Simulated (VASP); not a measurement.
Calculation: RPBE GGA, VASP's PBE PAW potentials (set 64) (plane waves; VASP).

VASP input:

POSCAR:
```
Cu3Au
1.0
  3.8210397145   0.0000000000   0.0000000000
  0.0000000000   3.8210397145   0.0000000000
  0.0000000000   0.0000000000   3.8210397145
Cu Au
3 1
Cart
  0.0000000000   1.9105198572   1.9105198572
  1.9105198572   0.0000000000   1.9105198572
  1.9105198572   1.9105198572   0.0000000000
  0.0000000000   0.0000000000   0.0000000000
```

**KPOINTS**
```
Automatic mesh
0
Gamma
7 7 7
0 0 0
```

**INCAR**
```
SYSTEM = Cu3Au
PREC = Accurate; ENCUT = 520; LREAL = .FALSE.
LASPH = .TRUE.
EDIFF = 1E-6; NELM = 100; ALGO = Normal
LMAXMIX = 6
ISMEAR = 1; SIGMA = 0.1
GGA = RP
IBRION = 2; NSW = 60; ISIF = 3
EDIFFG = -0.02
LWAVE = .FALSE.; LCHARG = .FALSE.
```

POTCAR, in this order: Cu Au (PBE.64 set). Program: vasp_std.

The resulting files:

File OUTCAR:
```
 ion  position               nearest neighbor table
   1  0.000  0.500  0.500-   2 2.70   3 2.70   4 2.70   3 2.70   4 2.70   2 2.70   4 2.70   4 2.70
                             2 2.70   3 2.70   3 2.70   2 2.70
   2  0.500  0.000  0.500-   1 2.70   3 2.70   4 2.70   3 2.70   4 2.70   1 2.70   3 2.70   3 2.70
                             1 2.70   4 2.70   4 2.70   1 2.70
   3  0.500  0.500  0.000-   1 2.70   2 2.70   4 2.70   1 2.70   2 2.70   2 2.70   4 2.70   2 2.70
                             1 2.70   4 2.70   1 2.70   4 2.70
   4  0.000  0.000  0.000-   1 2.70   2 2.70   3 2.70   1 2.70   2 2.70   1 2.70   3 2.70   1 2.70
                             2 2.70   3 2.70   2 2.70   3 2.70
  LATTYP: Found a simple cubic cell.
 ALAT       =     3.8210397145
 Subroutine PRICEL returns:
 Original cell was already a primitive cell.
 Subroutine GETGRP returns: Found 48 space group operations
The static configuration has the point symmetry O_h .
The dynamic configuration has the point symmetry O_h .
 Subroutine INISYM returns: Found 48 space group operations
 Subroutine IBZKPT returns following result:
 Found     20 irreducible k-points:

 Following reciprocal coordinates:
            Coordinates               Weight
  0.000000  0.000000  0.000000      1.000000
  0.142857  0.000000  0.000000      6.000000
  0.285714  0.000000  0.000000      6.000000
  0.428571  0.000000  0.000000      6.000000
  0.142857  0.142857  0.000000     12.000000
  0.285714  0.142857  0.000000     24.000000
  0.428571  0.142857  0.000000     24.000000
  0.285714  0.285714  0.000000     12.000000
  0.428571  0.285714  0.000000     24.000000
  0.428571  0.428571  0.000000     12.000000
  0.142857  0.142857  0.142857      8.000000
  0.285714  0.142857  0.142857     24.000000
  0.428571  0.142857  0.142857     24.000000
  0.285714  0.285714  0.142857     24.000000
  0.428571  0.285714  0.142857     48.000000
  0.428571  0.428571  0.142857     24.000000
  0.285714  0.285714  0.285714      8.000000
  0.428571  0.285714  0.285714     24.000000
  0.428571  0.428571  0.285714     24.000000
  0.428571  0.428571  0.428571      8.000000
   k-points           NKPTS =     20   k-points in BZ     NKDIM =     20   number of bands    NBANDS=     26
   number of dos      NEDOS =    301   number of ions     NIONS =      4
   total plane-waves  NPLWV =  21952
   dimension x,y,z NGX =    28 NGY =   28 NGZ =   28
   dimension x,y,z NGXF=    56 NGYF=   56 NGZF=   56
   ions per type =               3   1
   PREC   = accura    normal or accurate (medium, high low for compatibility)
   ISTART =      0    job   : 0-new  1-cont  2-samecut
   ICHARG =      2    charge: 1-file 2-atom 10-const
   ISPIN  =      1    spin polarized calculation?
   LNONCOLLINEAR =      F non collinear calculations
   LSORBIT =      F    spin-orbit coupling
   INIWAV =      1    electr: 0-lowe 1-rand  2-diag
   ENCUT  =  520.0 eV  38.22 Ry    6.18 a.u.   7.10  7.10  7.10*2*pi/ulx,y,z
   NELM   =    100;   NELMIN=  2; NELMDL= -5     # of ELM steps
   EDIFF  = 0.1E-05   stopping-criterion for ELM
   LREAL  =      F    real-space projection
   NLSPLINE    = F    spline interpolate recip. space projectors
   LMAXMIX     =    6 max onsite mixed and CHGCAR
   VOSKOWN=      0    Vosko Wilk Nusair interpolation
   EDIFFG = -.2E-01   stopping-criterion for IOM
   NSW    =     60    number of steps for IOM
   NBLOCK =      1;   KBLOCK =     60    inner block; outer block
   IBRION =      2    ionic relax: 0-MD 1-quasi-New 2-CG
   NFREE  =      1    steps in history (QN), initial steepest desc. (CG)
   ISIF   =      3    stress and relaxation
   ISYM   =      2    0-nonsym 1-usesym 2-fastsym
   TEIN   =    0.0    initial temperature
   TEBEG  =    0.0;   TEEND  =   0.0 temperature during run
   SMASS  =  -3.00    Nose mass-parameter (am)
   PSTRESS=    0.0 pullay stress
   NELECT =      44.0000    total number of electrons
   EFERMI =   0.00;   METHOD = LEGACY
...
```

**OSZICAR**
```
       N       E                     dE             d eps       ncg     rms          rms(c)
DAV:   1     0.371634727817E+03    0.37163E+03   -0.20724E+04  1048   0.270E+03
DAV:   2     0.242584168531E+02   -0.34738E+03   -0.33748E+03  1040   0.458E+02
DAV:   3    -0.134684321081E+02   -0.37727E+02   -0.36076E+02  1358   0.185E+02
DAV:   4    -0.148175116300E+02   -0.13491E+01   -0.13198E+01  1500   0.381E+01
DAV:   5    -0.148485422586E+02   -0.31031E-01   -0.31112E-01  1518   0.362E+00    0.141E+01
DAV:   6    -0.136943722004E+02    0.11542E+01   -0.24354E+01  1178   0.111E+02    0.730E+00
DAV:   7    -0.126087081095E+02    0.10857E+01   -0.65000E+00  1292   0.838E+01    0.443E+00
DAV:   8    -0.126148794000E+02   -0.61713E-02   -0.47277E-01  1412   0.752E+00    0.307E+00
DAV:   9    -0.126284634472E+02   -0.13584E-01   -0.36462E-01  1612   0.146E+01    0.217E+00
DAV:  10    -0.125894185233E+02    0.39045E-01   -0.18902E-01  1670   0.120E+01    0.182E-01
DAV:  11    -0.125905732391E+02   -0.11547E-02   -0.17110E-02  1548   0.163E+00    0.233E-01
DAV:  12    -0.125904098814E+02    0.16336E-03   -0.38939E-04  1552   0.234E-01    0.942E-02
DAV:  13    -0.125903638523E+02    0.46029E-04   -0.21022E-04  1506   0.151E-01    0.179E-02
DAV:  14    -0.125903635559E+02    0.29640E-06   -0.18127E-05  1228   0.448E-02    0.118E-02
DAV:  15    -0.125903635395E+02    0.16390E-07   -0.41743E-07   586   0.963E-03
   1 F= -.12590364E+02 E0= -.12589717E+02  d E =-.125904E+02
       N       E                     dE             d eps       ncg     rms          rms(c)
DAV:   1    -0.126095664233E+02   -0.19203E-01   -0.30977E-01  1188   0.103E+01    0.110E+00
DAV:   2    -0.125976425095E+02    0.11924E-01   -0.16927E-01  1128   0.966E+00    0.526E-01
DAV:   3    -0.125908757421E+02    0.67668E-02   -0.40959E-02  1186   0.565E+00    0.241E-01
DAV:   4    -0.125905215265E+02    0.35422E-03   -0.16817E-03  1590   0.700E-01    0.170E-01
DAV:   5    -0.125903589597E+02    0.16257E-03   -0.93294E-04  1634   0.707E-01    0.771E-02
DAV:   6    -0.125903040445E+02    0.54915E-04   -0.18777E-04  1600   0.265E-01    0.278E-02
DAV:   7    -0.125903020710E+02    0.19735E-05   -0.52843E-05  1594   0.982E-02    0.617E-03
DAV:   8    -0.125903026812E+02   -0.61021E-06   -0.46162E-06   954   0.255E-02
   2 F= -.12590303E+02 E0= -.12589690E+02  d E =0.608582E-04
       N       E                     dE             d eps       ncg     rms          rms(c)
DAV:   1    -0.125977337211E+02   -0.74317E-02   -0.11637E-01  1186   0.630E+00    0.684E-01
DAV:   2    -0.125933777562E+02    0.43560E-02   -0.65619E-02  1126   0.601E+00    0.333E-01
DAV:   3    -0.125906528323E+02    0.27249E-02   -0.16045E-02  1190   0.361E+00    0.144E-01
DAV:   4    -0.125905394955E+02    0.11334E-03   -0.69016E-04  1586   0.409E-01    0.105E-01
DAV:   5    -0.125904806172E+02    0.58878E-04   -0.34402E-04  1640   0.422E-01    0.437E-02
DAV:   6    -0.125904605441E+02    0.20073E-04   -0.63521E-05  1592   0.147E-01    0.182E-02
DAV:   7    -0.125904585402E+02    0.20040E-05   -0.19458E-05  1578   0.611E-02    0.315E-03
DAV:   8    -0.125904581593E+02    0.38090E-06   -0.17632E-06   676   0.156E-02
   3 F= -.12590458E+02 E0= -.12589824E+02  d E =-.946198E-04
```

File OUTCAR:
```
------------------------ aborting loop because EDIFF is reached ----------------------------------------
  FORCE on cell =-STRESS in cart. coord.  units (eV):
  Direction    XX          YY          ZZ          XY          YZ          ZX
  --------------------------------------------------------------------------------------
  Total        0.0056391      0.0056391      0.0056391     -0.0000000     -0.0000000     -0.0000000
  in kB        0.1616490      0.1616490      0.1616490     -0.0000000     -0.0000000     -0.0000000
  external PRESSURE =       0.1616490 kB  Pullay stress =       0.0000000 kB
  volume of cell :       55.89
      direct lattice vectors                 reciprocal lattice vectors
     3.823392364  0.000000000  0.000000000     0.261547836  0.000000000  0.000000000
    -0.000000000  3.823392364  0.000000000    -0.000000000  0.261547836  0.000000000
     0.000000000 -0.000000000  3.823392364    -0.000000000 -0.000000000  0.261547836
  FREE ENERGIE OF THE ION-ELECTRON SYSTEM (eV)
  ---------------------------------------------------
  free  energy   TOTEN  =       -12.5904581593 eV

  energy  without entropy=      -12.5885569738  energy(sigma->0) =      -12.58982443

 reached required accuracy - stopping structural energy minimisation
```
(Selected blocks of OUTCAR.)

CONTCAR:
```
Cu3Au
   1.00000000000000
     3.8233923638936202    0.0000000000000000    0.0000000000000000
    -0.0000000000000000    3.8233923638936202    0.0000000000000000
     0.0000000000000000   -0.0000000000000000    3.8233923638936202
  Cu              Au
     3     1
Direct
     0.0000000000000000    0.5000000000000000    0.5000000000000000
     0.5000000000000000    0.0000000000000000    0.5000000000000000
     0.5000000000000000    0.5000000000000000    0.0000000000000000
     0.0000000000000000    0.0000000000000000    0.0000000000000000
```

The compound is Cu3Au in the L1_2 structure. This run relaxes it. Symmetry was kept, so distortions that lower it aren't found. The start is the result of an earlier pass.
